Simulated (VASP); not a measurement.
# K2NaIrF6 (Fm-3m) in VASP: single point with r2SCAN

Aim: the single point of K2NaIrF6 with r2SCAN.

Program: VASP 6.6.1. These are calculated values, not measurements. Logs are shortened: lines on timing, memory, paths and dates and some standing lists are left out, and cuts for length are marked.

## Step 1: The cell of the first run

Symmetry: Fm-3m, No. 225, cubic system. The conventional cell has a = 8.403 Å, b = 8.403 Å, c = 8.403 Å, α = 90.00°, β = 90.00°, γ = 90.00°. K (site symmetry -43m) has 12 F at 2.97 Å and 4 Ir at 3.64 Å and 4 Na at 3.64 Å within 3.9 Å. F (site symmetry 4mm) has 1 Ir at 2.00 Å and 1 Na at 2.20 Å within 2.6 Å. Within 2.6 Å of Ir (site symmetry m-3m) lie 6 F at 2.00 Å. Within 2.9 Å of Na (site symmetry m-3m) lie 6 F at 2.20 Å.

## Step 2: Single point, r2SCAN

POSCAR

```
K2NaIrF6
1.0
    0.0000000000      4.2016242500      4.2016242500
    4.2016242500      0.0000000000      4.2016242500
    4.2016242500      4.2016242500      0.0000000000
K F Ir Na
2 6 1 1
Direct
    0.2500000000      0.2500000000      0.2500000000
    0.7500000000      0.7500000000      0.7500000000
    0.7620000000      0.2380000000      0.2380000000
    0.2380000000      0.7620000000      0.2380000000
    0.2380000000      0.7620000000      0.7620000000
    0.7620000000      0.2380000000      0.7620000000
    0.2380000000      0.2380000000      0.7620000000
    0.7620000000      0.7620000000      0.2380000000
    0.0000000000      0.0000000000      0.0000000000
    0.5000000000      0.5000000000      0.5000000000
```

INCAR.step1

```
PREC = Accurate
ENCUT = 520
ISMEAR = -1
SIGMA = 0.1
LREAL = False
LASPH = True
NELM = 80
NBANDS = 49
GGA = PE
ALGO = Normal
EDIFF = 1E-4
LWAVE = True
LCHARG = False
```

INCAR.step2

```
PREC = Accurate
ENCUT = 520
EDIFF = 1E-7
ISMEAR = -1
SIGMA = 0.1
LREAL = False
LASPH = True
NELM = 80
ALGO = Normal
ISIF = 2
LWAVE = False
LCHARG = False
METAGGA = R2SCAN
LMIXTAU = True
NBANDS = 49
ISTART = 1
```

KPOINTS

```
Automatic mesh
0
Gamma
  5 5 5
```

Potentials or basis: VASP PAW PBE potentials, release 64 (K_sv, F, Ir, Na_pv).

Run with:

```sh
$ cat potpaw_PBE.64/K_sv/POTCAR potpaw_PBE.64/F/POTCAR potpaw_PBE.64/Ir/POTCAR potpaw_PBE.64/Na_pv/POTCAR > POTCAR
$ cp INCAR.step1 INCAR
$ mpirun -np 1 vasp_std > vasp.out
$ cp INCAR.step2 INCAR
$ mpirun -np 1 vasp_std > vasp.out
```

OUTCAR:

```text
PREC = Accurate
   ENCUT = 520
   EDIFF = 1E-7
   ISMEAR = -1
   LREAL = False
   LASPH = True
   NELM = 80
   ISIF = 2
   METAGGA = R2SCAN
   ISTART = 1

 ion  position               nearest neighbor table
   1  0.250  0.250  0.250-
   2  0.750  0.750  0.750-
   3  0.762  0.238  0.238-   9 2.00  10 2.20
   4  0.238  0.762  0.238-   9 2.00  10 2.20
   5  0.238  0.762  0.762-   9 2.00  10 2.20
   6  0.762  0.238  0.762-   9 2.00  10 2.20
   7  0.238  0.238  0.762-   9 2.00  10 2.20
   8  0.762  0.762  0.238-   9 2.00  10 2.20
   9  0.000  0.000  0.000-   3 2.00   4 2.00   5 2.00   6 2.00   7 2.00   8 2.00
  10  0.500  0.500  0.500-   3 2.20   4 2.20   5 2.20   6 2.20   7 2.20   8 2.20

  LATTYP: Found a face centered cubic cell.
 ALAT       =     8.4032485000

  Lattice vectors:

 A1 = (   0.0000000000,   4.2016242500,   4.2016242500)
 A2 = (   4.2016242500,   0.0000000000,   4.2016242500)
 A3 = (   4.2016242500,   4.2016242500,   0.0000000000)

Analysis of symmetry for initial positions (statically):
=====================================================================
 Subroutine PRICEL returns:
 Original cell was already a primitive cell.

 Routine SETGRP: Setting up the symmetry group for a
 face centered cubic supercell.

 Subroutine GETGRP returns: Found 48 space group operations
 (whereof 48 operations were pure point group operations)
 out of a pool of 48 trial point group operations.

The static configuration has the point symmetry O_h .

Analysis of symmetry for dynamics (positions and initial velocities):
=====================================================================
 Subroutine PRICEL returns:
 Original cell was already a primitive cell.

 Routine SETGRP: Setting up the symmetry group for a
 face centered cubic supercell.

 Subroutine GETGRP returns: Found 48 space group operations
 (whereof 48 operations were pure point group operations)
 out of a pool of 48 trial point group operations.

The dynamic configuration has the point symmetry O_h .

 Subroutine INISYM returns: Found 48 space group operations
 (whereof 48 operations are pure point group operations),
 and found     1 'primitive' translations

----------------------------------------------------------------------------------------

                                     Primitive cell

  volume of cell :     148.3480

  direct lattice vectors                    reciprocal lattice vectors
     0.000000000  4.201624250  4.201624250    -0.119001598  0.119001598  0.119001598
     4.201624250  0.000000000  4.201624250     0.119001598 -0.119001598  0.119001598
     4.201624250  4.201624250  0.000000000     0.119001598  0.119001598 -0.119001598

  length of vectors
     5.941993998  5.941993998  5.941993998     0.206116814  0.206116814  0.206116814

  position of ions in fractional coordinates (direct lattice)
     0.250000000  0.250000000  0.250000000
     0.750000000  0.750000000  0.750000000
     0.762000000  0.238000000  0.238000000
     0.238000000  0.762000000  0.238000000
     0.238000000  0.762000000  0.762000000
     0.762000000  0.238000000  0.762000000
     0.238000000  0.238000000  0.762000000
     0.762000000  0.762000000  0.238000000
     0.000000000  0.000000000  0.000000000
     0.500000000  0.500000000  0.500000000

  ion indices of the primitive-cell ions
   primitive index   ion index
                 1           1
                 2           2
                 3           3
                 4           4
                 5           5
                 6           6
                 7           7
                 8           8
                 9           9
                10          10

----------------------------------------------------------------------------------------

 KPOINTS: Automatic mesh

Automatic generation of k-mesh.
 Grid dimensions read from file:
 generate k-points for:    5    5    5

 Generating k-lattice:

  Cartesian coordinates                     Fractional coordinates (reciprocal lattice)
    -0.023800320  0.023800320  0.023800320     0.200000000  0.000000000  0.000000000
     0.023800320 -0.023800320  0.023800320     0.000000000  0.200000000  0.000000000
     0.023800320  0.023800320 -0.023800320     0.000000000  0.000000000  0.200000000

  Length of vectors
     0.041223363  0.041223363  0.041223363

  Shift w.r.t. Gamma in fractional coordinates (k-lattice)
     0.000000000  0.000000000  0.000000000

 Subroutine IBZKPT returns following result:
 ===========================================

 Found     10 irreducible k-points:

 Following reciprocal coordinates:
            Coordinates               Weight
  0.000000  0.000000  0.000000      1.000000
  0.200000  0.000000  0.000000      8.000000
  0.400000  0.000000  0.000000      8.000000
  0.200000  0.200000  0.000000      6.000000
  0.400000  0.200000  0.000000     24.000000
 -0.400000  0.200000  0.000000     24.000000
 -0.200000  0.200000  0.000000     12.000000
  0.400000  0.400000  0.000000      6.000000
 -0.400000  0.400000  0.000000     12.000000
 -0.400000  0.400000  0.200000     24.000000
   k-points           NKPTS =     10   k-points in BZ     NKDIM =     10   number of bands    NBANDS=     49
   number of dos      NEDOS =    301   number of ions     NIONS =     10
   total plane-waves  NPLWV = 110592
   dimension x,y,z NGX =    48 NGY =   48 NGZ =   48
   dimension x,y,z NGXF=    96 NGYF=   96 NGZF=   96
   ions per type =               2   6   1   1
   NGX,Y,Z   is equivalent  to a cutoff of  13.43, 13.43, 13.43 a.u.
   NGXF,Y,Z  is equivalent  to a cutoff of  26.86, 26.86, 26.86 a.u.
 SYSTEM =  unknown system
   PREC   = accura    normal or accurate (medium, high low for compatibility)
   ISTART =      1    job   : 0-new  1-cont  2-samecut
   ICHARG =      0    charge: 1-file 2-atom 10-const
   ISPIN  =      1    spin polarized calculation?
   LNONCOLLINEAR =      F non collinear calculations
   LSORBIT =      F    spin-orbit coupling
   LASPH  =      T    aspherical Exc in radial PAW
   ENCUT  =  520.0 eV  38.22 Ry    6.18 a.u.  11.05 11.05 11.05*2*pi/ulx,y,z
   NELM   =     80;   NELMIN=  2; NELMDL=  0     # of ELM steps
   EDIFF  = 0.1E-06   stopping-criterion for ELM
   LREAL  =      F    real-space projection
   EDIFFG = 0.1E-05   stopping-criterion for IOM
   NSW    =      0    number of steps for IOM
   IBRION =     -1    ionic relax: 0-MD 1-quasi-New 2-CG
   NFREE  =      0    steps in history (QN), initial steepest desc. (CG)
   ISIF   =      2    stress and relaxation
   ISYM   =      2    0-nonsym 1-usesym 2-fastsym
   POTIM  = 0.5000    time-step for ionic-motion
   TEBEG  =    0.0;   TEEND  =   0.0 temperature during run
   PSTRESS=    0.0 pullay stress
   NELECT =      76.0000    total number of electrons
   NUPDOWN=      -1.0000    fix difference up-down
   EMIN   =  10.00;   EMAX   =-10.00  energy-range for DOS
   EFERMI =   0.00;   METHOD = LEGACY
   ISMEAR =    -1;   SIGMA  =   0.10  broadening in eV -4-tet -1-fermi 0-gaus
   EFERMI_NEDOS =   21; number of points for ismear=-14 and -15
   IALGO  =     38    algorithm
   IMIX   =      4    mixing-type and parameters
     AMIX     =   0.40;   BMIX     =  1.00
     AMIX_MAG =   1.60;   BMIX_MAG =  1.00
  volume/ion in A,a.u.               =      14.83       100.11
  Fermi-wavevector in a.u.,A,eV,Ry     =   1.309942  2.475432 23.346900  1.715949
  Thomas-Fermi vector in A             =   2.440507
   LORBIT       =      0    0 simple, 1 ext, 2 COOP (PROOUT), +10 PAW based schemes
   METAGGA = R2SCAN    functional components
   LHFCALC =     F    Hartree Fock is set to
   AEXX    =    0.0000 exact exchange contribution
   IVDW    =     0    specifies the selected vdW correction
   LEPSILON=     F    determine dielectric tensor
   LRPA    =     F    only Hartree local field effects (RPA)
 non-spin polarized calculation
  energy-cutoff  :      520.00
  volume of cell :      148.35
 maximum number of plane-waves:      4015
 NGX is ok and might be reduce to    48
   NGX = 23   NGY = 23   NGZ = 23

 number of electron      76.0000039 magnetization

 Free energy of the ion-electron system (eV)
  ---------------------------------------------------
  ext. energy  EPLUGINS =         0.00000000
  ---------------------------------------------------
  free energy    TOTEN  =      -111.78281766 eV

  energy without entropy =     -111.78281661  energy(sigma->0) =     -111.78281713

 E-fermi :   2.5382     XC(G=0):  -9.8262

 val. band max:        0.9385230193   @ k =  -0.4000   0.4000   0.0000
 cond. band min:       3.9726351792   @ k =   0.4000   0.4000   0.0000
 fundamental gap:      3.0341121598
 Fermi energy:         2.5382430110

 k-point     1 :       0.0000    0.0000    0.0000
  band No.  band energies     occupation
      1     -29.6132      2.00000
      2     -29.5869      2.00000
      3     -23.9566      2.00000
      4     -23.6012      2.00000
      5     -23.6012      2.00000
      6     -23.6012      2.00000
[... 41 lines left out ...]
     48      10.4914      0.00000
     49      10.4914      0.00000

 k-point     2 :       0.2000    0.0000    0.0000
  band No.  band energies     occupation
      1     -29.6100      2.00000
      2     -29.5888      2.00000
      3     -23.9623      2.00000
      4     -23.6716      2.00000
      5     -23.6715      2.00000
      6     -23.5954      2.00000
[... 41 lines left out ...]
     48      10.4585      0.00000
     49      10.4586      0.00000

 k-point     3 :       0.4000    0.0000    0.0000
  band No.  band energies     occupation
      1     -29.6023      2.00000
      2     -29.5942      2.00000
      3     -23.9714      2.00000
      4     -23.7150      2.00000
      5     -23.7150      2.00000
      6     -23.5862      2.00000
[... 353 lines left out ...]
     48      10.2477      0.00000
     49      10.4726      0.00000

 k-point    10 :      -0.4000    0.4000    0.2000
  band No.  band energies     occupation
      1     -29.5997      2.00000
      2     -29.5954      2.00000
      3     -23.9282      2.00000
      4     -23.7045      2.00000
      5     -23.6722      2.00000
      6     -23.6069      2.00000
[... 41 lines left out ...]
     48      10.2190      0.00000
     49      10.4473      0.00000

------------------------ aborting loop because EDIFF is reached ----------------------------------------

  FORCE on cell =-STRESS in cart. coord.  units (eV):
  Direction    XX          YY          ZZ          XY          YZ          ZX
  --------------------------------------------------------------------------------------
  -------------------------------------------------------------------------------------
  Total        0.7253921      0.7253921      0.7253921      0.0000000     -0.0000000      0.0000000
  in kB        7.8343285      7.8343285      7.8343285      0.0000000     -0.0000000      0.0000000
  external PRESSURE =       7.8343285 kB  Pullay stress =       0.0000000 kB

 VOLUME and BASIS-vectors are now :
 -----------------------------------------------------------------------------
  energy-cutoff  :      520.00
  volume of cell :      148.35
      direct lattice vectors                 reciprocal lattice vectors
     0.000000000  4.201624250  4.201624250    -0.119001598  0.119001598  0.119001598
     4.201624250  0.000000000  4.201624250     0.119001598 -0.119001598  0.119001598
     4.201624250  4.201624250  0.000000000     0.119001598  0.119001598 -0.119001598

 POSITION                                       TOTAL-FORCE (eV/Angst)
 -----------------------------------------------------------------------------------
      2.10081      2.10081      2.10081         0.000000      0.000000      0.000000
      6.30244      6.30244      6.30244        -0.000000      0.000000     -0.000000
      1.99997      4.20162      4.20162         0.436957      0.000000     -0.000000
      4.20162      1.99997      4.20162         0.000000      0.436957     -0.000000
      6.40328      4.20162      4.20162        -0.436957      0.000000     -0.000000
      4.20162      6.40328      4.20162         0.000000     -0.436957     -0.000000
      4.20162      4.20162      1.99997         0.000000      0.000000      0.436957
      4.20162      4.20162      6.40328         0.000000      0.000000     -0.436957
      0.00000      0.00000      0.00000         0.000000      0.000000      0.000000
      4.20162      4.20162      4.20162         0.000000      0.000000     -0.000000
 -----------------------------------------------------------------------------------
    total drift:                                0.000000      0.000000      0.000000

  FREE ENERGIE OF THE ION-ELECTRON SYSTEM (eV)
  ---------------------------------------------------
  free  energy   TOTEN  =      -111.7828176621 eV

  energy  without entropy=     -111.7828166054  energy(sigma->0) =     -111.78281713
```

It took 14 min on 1 thread of Intel Xeon 8259CL, shared host; peak memory 0.37 GiB.

Results:

```
Free energy            : -111.7828 eV
Pressure               : 0.8 GPa
Largest force          : 0.437 eV/Å
Band gap on the k mesh : 3.03 eV
```

Forces on the atoms (eV/Å):
```
K    0.000  0.000  0.000
K    0.000  0.000  0.000
F    0.437  0.000  0.000
F    0.000  0.437  0.000
F   -0.437  0.000  0.000
F    0.000 -0.437  0.000
F    0.000  0.000  0.437
F    0.000  0.000 -0.437
Ir   0.000  0.000  0.000
Na   0.000  0.000  0.000
```

Caveat: the PAW data sets were made with another functional, which shifts forces and pressure a little; spin-orbit coupling is left out, which moves the levels of the heavy elements; an odd mesh through Γ misses points on the zone boundary, where band edges can lie.
